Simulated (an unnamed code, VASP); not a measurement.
# SnPtSe2S2 (1T-SnSSe under 1T-PtSSe, AC): VASP beside the unnamed code, part 2 of 2

Aim: how closely do two programs agree when they are given the same cell, functional and k mesh? The cell is taken from a series of runs on this material, whose earlier steps may have relaxed, scaled, displaced or heated it; both programs get it as it stands.

VASP 6.6.1 and the unnamed code.

So far: Starting point; VASP: single point, PBE with D3(BJ).

### Step 3. The unnamed code: single point, PBE with D3(BJ)

Level of this step: the unnamed code beside VASP: Kohn-Sham DFT, plane waves, PBE with D3(BJ) (unnamed code).

The unnamed code runs on its default PAW (the set named soft_2) files.

The same cell, functional, mesh and smearing now go to the unnamed code, which takes its cutoff from its data sets.

File input.yaml:

```yaml
crystal:
  lattice:
    - [3.6808980566, 0.0, 0.0]
    - [-1.8404490283, 3.1877512257, 0.0]
    - [0.0, 0.0, 27.2368411038]
  atoms:
    - { symbol: Se, position: [0.6666666667, 0.3333333333, 0.3304347948] }
    - { symbol: Sn, position: [0.0, 0.0, 0.390719648] }
    - { symbol: S, position: [0.3333333333, 0.6666666667, 0.4452658982] }
    - { symbol: Se, position: [0.3333333333, 0.6666666667, 0.5776684924] }
    - { symbol: Pt, position: [0.6666666667, 0.3333333333, 0.6259278779] }
    - { symbol: S, position: [0.0, 0.0, 0.6695652052] }
kpoints:
  mp_grid: { grid: [12, 12, 1] }
  band_path:
    path: [[0, 0, 0], [0.5, 0, 0], [0.33333333, 0.33333333, 0], [0, 0, 0]]
    npoints: 16
hamiltonian:
  xc: pbe
  dispersion: d3bj
scf:
  occupations: { method: fermi_dirac, width: 0.02585 }
  convergence: { dr2_threshold: 1.0e-10 }
efield:
  axis: 3
  dipole_correction: true
  ramp_position: 0.97
  ramp_width: 0.06
  amplitude: 0
output:
  dos: { projected: true, e_range: [-6, 5] }
  write_potential: true
  write_density: true
  volumetric_format: npy
  elf: true
```

The run is started by

```bash
> dft run input.yaml --threads 2 --pin off --max-ram 4096MiB --backend cpu --events-out ev --progress --plain --runs-dir out
```

Numbers of over 12 decimals in the logs are rounded to 6 here.

What it wrote:

```text
Engine: dft, x86_64-unknown-linux-gnu
Pseudopotentials: kind: paw
Pseudopotential: Se, paw, valence charge 16, recommended cutoff 420 eV (normal), Se.paw
Pseudopotential: Sn, paw, valence charge 14, recommended cutoff 420 eV (normal), Sn.paw
Pseudopotential: S, paw, valence charge 6, recommended cutoff 420 eV (normal), S.paw
Pseudopotential: Pt, paw, valence charge 18, recommended cutoff 420 eV (normal), Pt.paw
Functional definition: PBE
  parameter kappa = 0.804
  parameter beta = 0.066725
  exchange = pbe_x(kappa = kappa, mu = beta*pi^2/3)
  correlation = pbe_c(beta = beta)
Crystal: 6 atoms, lattice volume = 319.591 Å³
Basis set: ecut = 420 eV, 6283 PW (Γ)
Bands: 46, of which v1, the nominal top of the filled ones, is band 38 counted from 1 (37 counted from 0)
Symmetry: 6 space group operations
Space group: P3m1 (ITA 156), of the structure as read, at distance tolerance 6.8e-5 Å
k-points: 19 of 144 (time reversal used)
Non-local potential: Se, projectors of the file, l = 0: 2, l = 1: 2, l = 2: 3, l = 3: 1
Non-local potential: Sn, projectors of the file, l = 0: 2, l = 1: 2, l = 2: 2, l = 3: 2
Non-local potential: S, projectors of the file, l = 0: 2, l = 1: 2, l = 2: 2
Non-local potential: Pt, projectors of the file, l = 0: 3, l = 1: 2, l = 2: 2, l = 3: 1
PAW form: soft (Blöchl's): semilocal exchange-correlation on the pseudo side does not see the compensation charge
PAW one-centre angular grid: Se, 590 points (default); XC on 64 Gauss nodes
PAW one-centre angular grid: Sn, 590 points (default); XC on 64 Gauss nodes
PAW one-centre angular grid: S, 110 points (default); XC on 64 Gauss nodes
PAW one-centre angular grid: Pt, 590 points (default); XC on 64 Gauss nodes
Initial density: superposition of atomic densities (neutral atoms: chi_scale 0, normalization atom), corrected by the library's trained network
Initial wavefunctions: pseudopotential atomic-orbital guess
Functional: x = pbe(κ = 0.804, μ = 0.219515), c = pbe(β = 0.066725)
SCF iter   1: F=—  HF=-31293.364123 eV  |F-HF|=—  |Δ(HF+E_count)|=         —  Δρ=1.90e-3  dr2=9.96e-2  ethr=1.77e-3  p=-0.045 e·Å  D=-2.53e-2 V/Å  ΔV_dip=0.69 eV  dr2_dipole=1.29e-3  V_vac-E_F(+/−)=5.84/5.15 eV  ⟨swp⟩=10.4  Hψ=4001  notcnv=0  defer=2
efield: sawtooth ramp at fractional position 0.9700 (set: `efield.ramp_position`, or a place that a band, a saddle search or an elastic batch's reference lends), width 0.0600; the density the first Hamiltonian is built on has a dipole p = -0.045 e·Å; the dipole correction subtracts the counter field D = -2.53e-2 V/Å, which shifts the + side's vacuum level by +0.69 eV against the − side's; the planar-averaged density in the ramp window peaks in size at 9.8e-6 e/Å³
preconditioner: auto → Resta (q_TF=auto, 2.147 Å⁻¹)  ε∞=2.3  [insulator: Δε(μ)=0.803 eV  Ē_g=12.588 eV  σ=0.026 eV  W_gap=1.00  n_scr=60 (ndim 8)  ℏωp=14.4 eV  f_vac=0.564  D(μ)=0.00/eV (n_scr^D=0)  ε∞_Penn≈2.3  vacuum switching on, ρ_ref=1.1e-2 e/Å³]
SCF iter   2: F=—  HF=-31293.367656 eV  |F-HF|=—  |Δ(HF+E_count)|=   3.53e-3  Δρ=2.71e-3  dr2=1.79e-1  ethr=1.31e-4  p=-0.062 e·Å  D=-3.53e-2 V/Å  ΔV_dip=0.96 eV  dr2_dipole=3.85e-4  V_vac-E_F(+/−)=6.23/5.27 eV  ⟨swp⟩=3.3  Hψ=1464  notcnv=0  defer=62
SCF iter   3: F=—  HF=-31293.352582 eV  |F-HF|=—  |Δ(HF+E_count)|=   1.51e-2  Δρ=8.17e-4  dr2=1.45e-2  ethr=1.31e-4  p=-0.059 e·Å  D=-3.33e-2 V/Å  ΔV_dip=0.91 eV  dr2_dipole=2.30e-3  V_vac-E_F(+/−)=6.05/5.15 eV  ⟨swp⟩=3.0  Hψ=1152  notcnv=0  defer=62
SCF iter   4: F=—  HF=-31293.352001 eV  |F-HF|=—  |Δ(HF+E_count)|=   5.81e-4  Δρ=6.09e-4  dr2=7.58e-3  ethr=1.90e-5  p=-0.078 e·Å  D=-4.41e-2 V/Å  ΔV_dip=1.20 eV  dr2_dipole=2.73e-3  V_vac-E_F(+/−)=6.21/5.01 eV  ⟨swp⟩=2.3  Hψ=1128  notcnv=0  defer=62
SCF iter   5: F=—  HF=-31293.351151 eV  |F-HF|=—  |Δ(HF+E_count)|=   8.50e-4  Δρ=2.25e-4  dr2=1.81e-4  ethr=9.97e-6  p=-0.071 e·Å  D=-4.03e-2 V/Å  ΔV_dip=1.10 eV  dr2_dipole=1.56e-6  V_vac-E_F(+/−)=6.18/5.08 eV  ⟨swp⟩=2.1  Hψ=1103  notcnv=0  defer=59
SCF iter   6: F=—  HF=-31293.351238 eV  |F-HF|=—  |Δ(HF+E_count)|=   8.71e-5  Δρ=9.22e-5  dr2=3.11e-5  ethr=2.38e-7  p=-0.071 e·Å  D=-4.04e-2 V/Å  ΔV_dip=1.10 eV  dr2_dipole=1.34e-6  V_vac-E_F(+/−)=6.18/5.08 eV  ⟨swp⟩=2.1  Hψ=1162  notcnv=0  defer=59
SCF iter   7: F=—  HF=-31293.351259 eV  |F-HF|=—  |Δ(HF+E_count)|=   2.03e-5  Δρ=3.54e-5  dr2=5.31e-6  ethr=4.09e-8  p=-0.071 e·Å  D=-4.02e-2 V/Å  ΔV_dip=1.09 eV  dr2_dipole=4.87e-9  V_vac-E_F(+/−)=6.18/5.09 eV  ⟨swp⟩=2.0  Hψ=1140  notcnv=0  defer=59
SCF iter   8: F=—  HF=-31293.351401 eV  |F-HF|=—  |Δ(HF+E_count)|=   1.42e-4  Δρ=1.86e-5  dr2=1.65e-6  ethr=6.98e-9  p=-0.071 e·Å  D=-4.02e-2 V/Å  ΔV_dip=1.09 eV  dr2_dipole=1.39e-8  V_vac-E_F(+/−)=6.18/5.09 eV  ⟨swp⟩=2.0  Hψ=1122  notcnv=0  defer=59
SCF iter   9: F=—  HF=-31293.351401 eV  |F-HF|=—  |Δ(HF+E_count)|=   8.92e-8  Δρ=5.15e-6  dr2=7.68e-8  ethr=2.17e-9  p=-0.071 e·Å  D=-4.02e-2 V/Å  ΔV_dip=1.09 eV  dr2_dipole=3.26e-9  V_vac-E_F(+/−)=6.18/5.09 eV  ⟨swp⟩=2.0  Hψ=1080  notcnv=0  defer=59
SCF iter  10: F=—  HF=-31293.351401 eV  |F-HF|=—  |Δ(HF+E_count)|=   9.91e-8  Δρ=1.65e-6  dr2=7.72e-9  ethr=1.01e-10  p=-0.071 e·Å  D=-4.01e-2 V/Å  ΔV_dip=1.09 eV  dr2_dipole=1.34e-10  V_vac-E_F(+/−)=6.18/5.09 eV  ⟨swp⟩=2.1  Hψ=1171  notcnv=0  defer=59
SCF iter  11: F=—  HF=-31293.351401 eV  |F-HF|=—  |Δ(HF+E_count)|=   1.27e-8  Δρ=3.24e-7  dr2=5.62e-10  ethr=1.02e-11  p=-0.071 e·Å  D=-4.01e-2 V/Å  ΔV_dip=1.09 eV  dr2_dipole=1.90e-11  V_vac-E_F(+/−)=6.18/5.09 eV  ⟨swp⟩=2.0  Hψ=1183  notcnv=0  defer=59
SCF iter  12: F=—  HF=-31293.351401 eV  |F-HF|=—  |Δ(HF+E_count)|=  5.02e-10  Δρ=2.63e-7  dr2=1.70e-9  ethr=1.00e-12  p=-0.071 e·Å  D=-4.01e-2 V/Å  ΔV_dip=1.09 eV  dr2_dipole=4.34e-11  V_vac-E_F(+/−)=6.18/5.09 eV  ⟨swp⟩=13.4  Hψ=3055  notcnv=0
SCF iter  13: F=—  HF=-31293.351401 eV  |F-HF|=—  |Δ(HF+E_count)|=  1.09e-10  Δρ=9.77e-8  dr2=1.98e-10  ethr=1.00e-12  p=-0.071 e·Å  D=-4.01e-2 V/Å  ΔV_dip=1.09 eV  dr2_dipole=3.07e-11  V_vac-E_F(+/−)=6.18/5.09 eV  ⟨swp⟩=2.0  Hψ=1020  notcnv=0
SCF iter  14: F=-31293.351401 eV  HF=-31293.351401 eV  |F-HF|=3.27e-11  |Δ(HF+E_count)|=    0.00e0  Δρ=3.77e-8  dr2=2.44e-11  ethr=1.00e-12  p=-0.071 e·Å  D=-4.01e-2 V/Å  ΔV_dip=1.09 eV  dr2_dipole=2.90e-12  V_vac-E_F(+/−)=6.18/5.09 eV  ⟨swp⟩=2.0  Hψ=1595  notcnv=0
SCF 1 converged in 14 iterations: F = -31293.351401 eV  dr2 = 2.44e-11
  greatest PAW one-centre occupation: 1.000 electrons in one spin orbital (limit 2), on the Pt atom at site 4 (counted from 0), in its partial waves of l = 0
NSCF: frozen V_eff on 49 k-points
efield: sawtooth ramp at fractional position 0.9700 (kept from the solve that this one continues, or follows in the run), width 0.0600; the density the first Hamiltonian is built on has a dipole p = -0.071 e·Å; the dipole correction subtracts the counter field D = -4.01e-2 V/Å, which shifts the + side's vacuum level by +1.09 eV against the − side's; the planar-averaged density in the ramp window peaks in size at 4.0e-6 e/Å³
WARN: The output density's exchange-correlation potential varies sharply where the density is thin. Do not read a vacuum level from v_tot or v_xc, or from such a field of the output density. On a cell that repeats whose density bears no net charge and no dipole along the vacuum's axis use v_es (v_loc + v_h of the components); under efield.dipole_correction with no amplitude use v_es + v_field, which holds any externa [...]
SCF converged after 14 iterations
Free energy (F): -31293.351401 eV
Harris-Foulkes:  -31293.351401 eV  (|F-HF|=3.27e-11)
Internal energy: -31293.351194 eV  (E = F + TS)
E sigma→0 (E₀):  -31293.351297 eV
Entropy (-TS):   -0.000207 eV (-0.035 meV/atom)
Fermi energy:    0.613072 eV
Dipole field:    D = -0.040140 V/Å  (p = -0.070895 e·Å, saw-weighted, corrected)
Work function:   Φ+ = 6.1820 eV   Φ− = 5.0887 eV
Levels:          The Fermi level and band energies are counted from a zero that moves with the ramp; work functions are not
--- Per-component energies (eV) ---
  E_band       = -1840.660192
  E_kinetic    = 1273.542169
  E_local      = -75035.083798  (includes V_loc(G=0)·N_el)
  E_nonlocal   = -965.679367
  E_hartree    = 36939.547501
  E_xc         = -1044.699595
  E_vxc        = -767.559703  (∫ρ·V_xc dr)
  E_paw        = -18619.114942  (= ΣΔE_a)
  E_vpaw       = -224.928142  (= ΣTr[D̂ρ^β])
  E_aug_tail   = -0.000986  (compensation charges beyond the density's cutoff)
  E_efield     = 0.001423  (sawtooth field / dipole correction)
  E_vefield    = -0.045898  (∫n·V_field dr)
  E_ewald      = 26159.929305
  E_disp       = -1.792904  (pairwise vdW)
  E_smearing   = -0.000207  (= −TS)
  E_closure    = -0.000000  (closes the sum)
  Σ components = -31293.351401   (vs F -31293.351401, Δ=0.00e0)
--- Band table (eV; the first three rows and the last of 19) ---
  k-point 0: bands = [... 34 lower, -0.0707, -0.0648, 0.2137, 0.2137, 1.7941, 3.3090, 3.4455, 3.4455, ... 4 higher]
  k-point 1: bands = [... 34 lower, -0.1017, 0.0054, 0.2320, 0.3440, 2.1126, 2.9943, 3.3319, 3.7522, ... 4 higher]
  k-point 2: bands = [... 34 lower, -0.2024, 0.1674, 0.1961, 0.4199, 2.2153, 2.3159, 3.1237, 4.0149, ... 4 higher]
  k-point 18: bands = [... 34 lower, -1.4446, -1.2163, -0.5438, -0.3414, 1.6885, 2.1405, 2.5744, 5.0786, ... 4 higher]
```

Elapsed: 64 s, on 2 threads of Intel Xeon at 2.50GHz (Skylake/Cascade Lake), shared host; peak memory 0.85 GiB.

### Step 4. Side by side

Known differences besides the potentials themselves: the data sets hold 76 valence electrons in the unnamed code (on its default PAW (the set named soft_2) files) and 48 in VASP; the cutoff is 420 eV in the unnamed code and 400 eV in VASP. Total energies have different zeros and are not compared.

Compared:

| quantity | unnamed code | VASP | difference |
| --- | --- | --- | --- |
| gap on the k mesh (eV) | 0.263 | 0.280 | -0.017 |

A gap on the mesh is an upper bound, since the band edges may lie between its points; neither run holds spin-orbit coupling, which can move the band edges of a compound of Pt. Where the cell holds vacuum, a pressure given here is an average over it and none of the material.

### Step 5. What came out

| Property | Result |
| --- | --- |
| difference in gap on the k mesh (single point, PBE with D3(BJ)) | -0.017 eV |

The difference in gap on the k mesh is -0.017 eV (single point, PBE with D3(BJ)), within the 0.08 eV picked in this series as the mark of a large difference. The data sets hold unlike numbers of valence electrons (76 in the unnamed code and 48 in VASP), so part of the differences may come from the potentials. How closely two codes agree says nothing of how well the functional describes the real material.

[Lines on the potential files, build, host, timing and source positions are cut from VASP's logs without a mark.]

[Logs are printed without paths, hosts, clocks, repeated set-up lines and the standing remarks that a program may print on its own settings, such as how far it seeks lower states.]

[Hosts, paths, dates, database ids (printed as entryN), source tags and the programs' standing remarks are cut or masked in the printed files.]

[VASP runs that did not converge can be left out without a line of their own.]
